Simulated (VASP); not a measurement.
Level of theory: r2SCAN meta-GGA, VASP's PBE PAW potentials (set 64) (plane waves; VASP).

Input for VASP

### KPOINTS
```
K-points
0
gamma
  6 5 4
```

### POSCAR
```
FeS2
1
    3.3798124882     0.0000000000     0.0000000000
    0.0000000000     4.4271373047     0.0000000000
    0.0000000000    -0.0000000000     5.4049911556
Fe S
2 4
Direct
  0.0000000000   0.0000000000   0.0000000000
  0.5000000000   0.5000000000   0.5000000000
  0.0000000000   0.1999565073   0.3785422259
  0.5000000000   0.6999565073   0.1214577741
  0.5000000000   0.3000434927   0.8785422259
  1.0000000000   0.8000434927   0.6214577741
```

INCAR:
```
SYSTEM = FeS2
PREC = Accurate
ENCUT = 400
EDIFF = 1E-6
NELM = 100
ALGO = Normal
LREAL = .FALSE.
LASPH = .TRUE.
ISMEAR = 0
SIGMA = 0.05
METAGGA = R2SCAN
LMIXTAU = .TRUE.
LMAXMIX = 4
LWAVE = .FALSE.
LCHARG = .FALSE.
IBRION = 2
ISIF = 3
NSW = 60
EDIFFG = -0.02
```

POTCAR, in this order: Fe S (PBE.64 set). Program: vasp_std.

What VASP printed:

**OUTCAR**
```
 ion  position               nearest neighbor table
   1  0.000  0.000  0.000-   3 2.23   6 2.23   5 2.25   4 2.25   4 2.25   5 2.25
   2  0.500  0.500  0.500-   4 2.23   5 2.23   3 2.25   6 2.25   3 2.25   6 2.25
   3  0.000  0.200  0.379-   6 2.20   1 2.23   2 2.25   2 2.25
   4  0.500  0.700  0.121-   5 2.20   2 2.23   1 2.25   1 2.25
   5  0.500  0.300  0.879-   4 2.20   2 2.23   1 2.25   1 2.25
   6  0.000  0.800  0.621-   3 2.20   1 2.23   2 2.25   2 2.25
  LATTYP: Found a simple orthorhombic cell.
 ALAT       =     3.3798124882
 B/A-ratio  =     1.3098766041
 C/A-ratio  =     1.5991985279
 Subroutine PRICEL returns:
 Original cell was already a primitive cell.
 Subroutine GETGRP returns: Found  8 space group operations
The static configuration has the point symmetry C_2h.
 The point group associated with its full space group is D_2h.
The dynamic configuration has the point symmetry C_2h.
 Subroutine INISYM returns: Found  8 space group operations
 Subroutine IBZKPT returns following result:
 Found     36 irreducible k-points:

 Following reciprocal coordinates:
            Coordinates               Weight
  0.000000  0.000000  0.000000      1.000000
  0.166667  0.000000  0.000000      2.000000
  0.333333  0.000000  0.000000      2.000000
  0.500000  0.000000  0.000000      1.000000
  0.000000  0.200000  0.000000      2.000000
  0.166667  0.200000  0.000000      4.000000
  0.333333  0.200000  0.000000      4.000000
  0.500000  0.200000  0.000000      2.000000
  0.000000  0.400000  0.000000      2.000000
  0.166667  0.400000  0.000000      4.000000
  0.333333  0.400000  0.000000      4.000000
  0.500000  0.400000  0.000000      2.000000
  0.000000  0.000000  0.250000      2.000000
  0.166667  0.000000  0.250000      4.000000
  0.333333  0.000000  0.250000      4.000000
  0.500000  0.000000  0.250000      2.000000
  0.000000  0.200000  0.250000      4.000000
...
```

OSZICAR:
```
       N       E                     dE             d eps       ncg     rms          rms(c)
DAV:   1     0.289655013651E+03    0.28966E+03   -0.15855E+04  1728   0.145E+03
DAV:   2    -0.299179524880E+02   -0.31957E+03   -0.31422E+03  1728   0.376E+02
DAV:   3    -0.733032213782E+02   -0.43385E+02   -0.42689E+02  2664   0.138E+02
DAV:   4    -0.751989969270E+02   -0.18958E+01   -0.18821E+01  2360   0.308E+01
DAV:   5    -0.752637292676E+02   -0.64732E-01   -0.64666E-01  2608   0.549E+00    0.310E+01
DAV:   6    -0.812595635015E+02   -0.59958E+01   -0.18211E+02  2600   0.171E+02    0.419E+01
DAV:   7    -0.627895255195E+02    0.18470E+02   -0.73004E+01  2704   0.154E+02    0.113E+01
DAV:   8    -0.638991695633E+02   -0.11096E+01   -0.12977E+01  2536   0.250E+01    0.677E+00
DAV:   9    -0.638225554368E+02    0.76614E-01   -0.87761E-01  2680   0.115E+01    0.204E+00
DAV:  10    -0.638389513244E+02   -0.16396E-01   -0.28123E-01  2888   0.521E+00    0.631E-01
DAV:  11    -0.638520056276E+02   -0.13054E-01   -0.38918E-02  2072   0.154E+00    0.345E-01
DAV:  12    -0.638603435499E+02   -0.83379E-02   -0.19205E-02  2528   0.138E+00    0.163E-01
DAV:  13    -0.638634257391E+02   -0.30822E-02   -0.13316E-03  2008   0.312E-01    0.109E-01
DAV:  14    -0.638631685070E+02    0.25723E-03   -0.46043E-04  2552   0.205E-01    0.579E-02
DAV:  15    -0.638640400909E+02   -0.87158E-03   -0.58299E-04  1912   0.177E-01    0.287E-02
DAV:  16    -0.638640491468E+02   -0.90560E-05   -0.23395E-05  2584   0.458E-02    0.210E-02
DAV:  17    -0.638640535452E+02   -0.43983E-05   -0.84144E-07  1368   0.827E-03    0.178E-02
DAV:  18    -0.638640624238E+02   -0.88786E-05   -0.87423E-06  2336   0.272E-02    0.739E-03
DAV:  19    -0.638640622806E+02    0.14314E-06   -0.35115E-07  1112   0.628E-03
   1 F= -.63864062E+02 E0= -.63864062E+02  d E =-.638641E+02
       N       E                     dE             d eps       ncg     rms          rms(c)
DAV:   1    -0.638651497729E+02   -0.10873E-02   -0.40924E-02  1952   0.213E+00    0.324E-01
DAV:   2    -0.638656236798E+02   -0.47391E-03   -0.17993E-02  2680   0.194E+00    0.315E-01
DAV:   3    -0.638642138510E+02    0.14098E-02   -0.96097E-03  2744   0.137E+00    0.115E-01
DAV:   4    -0.638641121858E+02    0.10167E-03   -0.69480E-04  2608   0.273E-01    0.369E-02
DAV:   5    -0.638641119665E+02    0.21924E-06   -0.32859E-05  2688   0.533E-02    0.200E-02
DAV:   6    -0.638641126297E+02   -0.66320E-06   -0.12514E-05  2120   0.357E-02    0.117E-02
DAV:   7    -0.638641150369E+02   -0.24072E-05   -0.97941E-06  2168   0.342E-02    0.356E-03
DAV:   8    -0.638641170248E+02   -0.19879E-05   -0.29108E-06  1304   0.166E-02    0.188E-03
DAV:   9    -0.638641170698E+02   -0.44971E-07   -0.51238E-07  1008   0.973E-03
   2 F= -.63864117E+02 E0= -.63864117E+02  d E =-.547891E-04
       N       E                     dE             d eps       ncg     rms          rms(c)
DAV:   1    -0.638643681726E+02   -0.25115E-03   -0.74667E-03  1944   0.907E-01    0.137E-01
DAV:   2    -0.638644561098E+02   -0.87937E-04   -0.32973E-03  2672   0.831E-01    0.135E-01
DAV:   3    -0.638641991692E+02    0.25694E-03   -0.17572E-03  2752   0.584E-01    0.490E-02
DAV:   4    -0.638641791153E+02    0.20054E-04   -0.12453E-04  2584   0.116E-01    0.153E-02
DAV:   5    -0.638641772132E+02    0.19021E-05   -0.58648E-06  2448   0.223E-02    0.833E-03
DAV:   6    -0.638641756783E+02    0.15349E-05   -0.20185E-06  1152   0.147E-02    0.433E-03
DAV:   7    -0.638641753914E+02    0.28694E-06   -0.14134E-06   992   0.168E-02
   3 F= -.63864175E+02 E0= -.63864175E+02  d E =-.113111E-03
```

**OUTCAR**
```
------------------------ aborting loop because EDIFF is reached ----------------------------------------
  FORCE on cell =-STRESS in cart. coord.  units (eV):
  Direction    XX          YY          ZZ          XY          YZ          ZX
  --------------------------------------------------------------------------------------
  Total        0.0132940      0.0230892      0.0058343      0.0000000     -0.0000000      0.0000000
  in kB        0.2636836      0.4579679      0.1157210      0.0000000     -0.0000000      0.0000000
  external PRESSURE =       0.2791242 kB  Pullay stress =       0.0000000 kB
  volume of cell :       80.78
      direct lattice vectors                 reciprocal lattice vectors
     3.379228807  0.000000000  0.000000000     0.295925508  0.000000000  0.000000000
     0.000000000  4.426794875 -0.000000000     0.000000000  0.225897072  0.000000000
     0.000000000 -0.000000000  5.399793338     0.000000000  0.000000000  0.185192273
 POSITION                                       TOTAL-FORCE (eV/Angst)
 -----------------------------------------------------------------------------------
      0.00000      0.00000      0.00000        -0.000000      0.000000      0.000000
      1.68961      2.21340      2.69990        -0.000000      0.000000      0.000000
      0.00000      0.88522      2.04368        -0.000000      0.004223     -0.007880
      1.68961      3.09862      0.65622        -0.000000      0.004223      0.007880
      1.68961      1.32818      4.74357         0.000000     -0.004223     -0.007880
      0.00000      3.54158      3.35612        -0.000000     -0.004223      0.007880
 -----------------------------------------------------------------------------------
    total drift:                                0.000000      0.000000     -0.000000
  FREE ENERGIE OF THE ION-ELECTRON SYSTEM (eV)
  ---------------------------------------------------
  free  energy   TOTEN  =       -63.8641753914 eV

  energy  without entropy=      -63.8641753914  energy(sigma->0) =      -63.86417539

 reached required accuracy - stopping structural energy minimisation
```
(Selected blocks of OUTCAR.)

File CONTCAR:
```
FeS2
   1.00000000000000
     3.3792288067107870    0.0000000000000000    0.0000000000000000
     0.0000000000000000    4.4267948747348296   -0.0000000000000000
     0.0000000000000000   -0.0000000000000000    5.3997933378010554
  Fe              S
     2     4
Direct
     0.0000000000000000    0.0000000000000000    0.0000000000000000
     0.5000000000000000    0.5000000000000000    0.5000000000000000
     0.0000000000000000    0.1999684005470170    0.3784730240535870
     0.5000000000000000    0.6999684005470170    0.1215269759464130
     0.5000000000000000    0.3000315994529830    0.8784730240535870
     0.0000000000000000    0.8000315994529830    0.6215269759464130
```

The compound is FeS2 in the marcasite structure. This run relaxes it. Symmetry was kept, so distortions that lower it aren't found. The start is the result of an earlier pass. The run is not spin-polarised, so no magnetic state was tried.
